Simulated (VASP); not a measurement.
All values below come from PBE GGA, VASP's PBE PAW potentials (set 64) (plane waves; VASP 6.6.1).

VASP input:

### INCAR
```
SYSTEM = Bi2Te3 monolayer
PREC = Normal
ENCUT = 400
EDIFF = 1E-5
NELM = 100
ALGO = Normal
LREAL = .FALSE.
LASPH = .TRUE.
ISMEAR = 0
SIGMA = 0.05
GGA = PE
LMAXMIX = 4
LWAVE = .TRUE.
LCHARG = .FALSE.
NELMIN = 4
IBRION = 2
ISIF = 4
NSW = 50
EDIFFG = -0.03
```

### POSCAR
```
Bi2Te3 monolayer
1.0
  4.4479920443   0.0000000000   0.0000000000
 -2.2239960222   3.8520738253   0.0000000000
  0.0000000000   0.0000000000  24.5024467251
Bi Te
2 3
Cartesian
 -0.0000022240   2.5680505009  10.1337219166
  0.0000000000   0.0000000000  14.3687248085
  0.0000000000   0.0000000000   8.3338701899
  2.2239982461   1.2840233244  12.2512233626
 -0.0000022240   2.5680505009  16.1685765352
```

**KPOINTS**
```
Regular mesh
0
Gamma
  12 12 1
0 0 0
```

POTCAR, in this order: Bi_d Te (PBE.64 set). Program: vasp_std.

Q: What will the output report for the number of irreducible k-points (NKPTS), largest plane-wave count, number of space-group operations, FFT grid (NGX, NGY, NGZ)?

A: 
```yaml
number of irreducible k-points (NKPTS): 19
largest_plane_wave_count: 7661
number_of_space_group_operations: 12
FFT grid (NGX, NGY, NGZ): 24 × 24 × 120
```

The cell is a sheet with vacuum, built from Bi2Te3 (tetradymite).
